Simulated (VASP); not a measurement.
Calculation: vdW-DF2, VASP's PBE PAW potentials (set 64) (plane waves; VASP).

The input files of a VASP run:

**INCAR**
```
! general
SYSTEM   = PdIn
PREC     = Accurate
ENCUT    = 520   ! plane-wave cut-off (eV)
LREAL    = .FALSE.
LASPH    = .TRUE.   ! aspherical one-centre terms

! electronic loop
EDIFF    = 1E-6   ! SCF stop (eV)
NELM     = 100
ALGO     = Normal   ! blocked Davidson
LMAXMIX  = 4   ! l cut-off of mixed one-centre charges

! smearing
ISMEAR   = 1   ! Methfessel-Paxton
SIGMA    = 0.1

! functional
GGA      = ML
LUSE_VDW = .TRUE.
AGGAC    = 0.0
ZAB_VDW  = -1.8867

! ions
IBRION   = 2
NSW      = 60   ! most ionic steps
ISIF     = 3   ! ions, shape and volume
EDIFFG   = -0.01   ! ionic stop

! output
LWAVE    = .FALSE.
LCHARG   = .FALSE.
```

POSCAR:
```
PdIn
1.0
  3.4376931315   0.0000000000   0.0000000000
  0.0000000000   3.4376931315   0.0000000000
  0.0000000000   0.0000000000   3.4376931315
In Pd
1 1
Cartesian
  1.7188465658   1.7188465658   1.7188465658
  0.0000000000   0.0000000000   0.0000000000
```

### KPOINTS
```
Automatic mesh
0
Gamma
10 10 10
0 0 0
```

POTCAR, in this order: In_d Pd (PBE.64 set). Program: vasp_std.

What VASP printed:

File OSZICAR:
```
       N       E                     dE             d eps       ncg     rms          rms(c)
DAV:   1     0.168104253648E+03    0.16810E+03   -0.11239E+04  1695   0.189E+03
DAV:   2     0.667212828615E+01   -0.16143E+03   -0.15723E+03  1764   0.403E+02
DAV:   3    -0.145862054384E+01   -0.81307E+01   -0.80584E+01  2163   0.958E+01
DAV:   4    -0.161437867698E+01   -0.15576E+00   -0.15571E+00  2017   0.127E+01
DAV:   5    -0.162126995561E+01   -0.68913E-02   -0.68912E-02  2493   0.239E+00    0.433E+00
DAV:   6    -0.151695502676E+01    0.10431E+00   -0.16183E-01  2100   0.734E+00    0.211E+00
DAV:   7    -0.149332120092E+01    0.23634E-01   -0.58125E-02  2199   0.337E+00    0.477E-01
DAV:   8    -0.149204856177E+01    0.12726E-02   -0.39068E-03  1855   0.879E-01    0.205E-01
DAV:   9    -0.149191294759E+01    0.13561E-03   -0.60701E-04  1946   0.341E-01    0.115E-01
DAV:  10    -0.149193893985E+01   -0.25992E-04   -0.58309E-05  1785   0.959E-02    0.196E-02
DAV:  11    -0.149194233157E+01   -0.33917E-05   -0.57114E-06  2178   0.280E-02    0.479E-03
DAV:  12    -0.149194204481E+01    0.28675E-06   -0.10744E-06  1345   0.114E-02
   1 F= -.14919420E+01 E0= -.14920719E+01  d E =-.149194E+01
```

**OUTCAR**
```
------------------------ aborting loop because EDIFF is reached ----------------------------------------
  FORCE on cell =-STRESS in cart. coord.  units (eV):
  Direction    XX          YY          ZZ          XY          YZ          ZX
  --------------------------------------------------------------------------------------
  Total       -0.0037623     -0.0037623     -0.0037623     -0.0000000      0.0000000      0.0000000
  in kB       -0.1483752     -0.1483752     -0.1483752     -0.0000000      0.0000000      0.0000000
  external PRESSURE =      -0.1483752 kB  Pullay stress =       0.0000000 kB
  volume of cell :       40.63
      direct lattice vectors                 reciprocal lattice vectors
     3.437693132  0.000000000  0.000000000     0.290892747  0.000000000  0.000000000
     0.000000000  3.437693132  0.000000000     0.000000000  0.290892747  0.000000000
     0.000000000  0.000000000  3.437693132     0.000000000  0.000000000  0.290892747
 POSITION                                       TOTAL-FORCE (eV/Angst)
 -----------------------------------------------------------------------------------
      1.71885      1.71885      1.71885         0.000000      0.000000      0.000000
      0.00000      0.00000      0.00000         0.000000      0.000000      0.000000
 -----------------------------------------------------------------------------------
    total drift:                                0.000000      0.000000      0.000000
  FREE ENERGIE OF THE ION-ELECTRON SYSTEM (eV)
  ---------------------------------------------------
  free  energy   TOTEN  =        -1.4919420448 eV

  energy  without entropy=       -1.4923315963  energy(sigma->0) =       -1.49207190

 reached required accuracy - stopping structural energy minimisation
```
(Selected blocks of OUTCAR.)

The compound is PdIn in the CsCl type structure. It was relaxed first, which changed the volume by +18 %. The start is the result of an earlier pass. The electron count is odd and the run is not spin-polarised, which forces a metal.
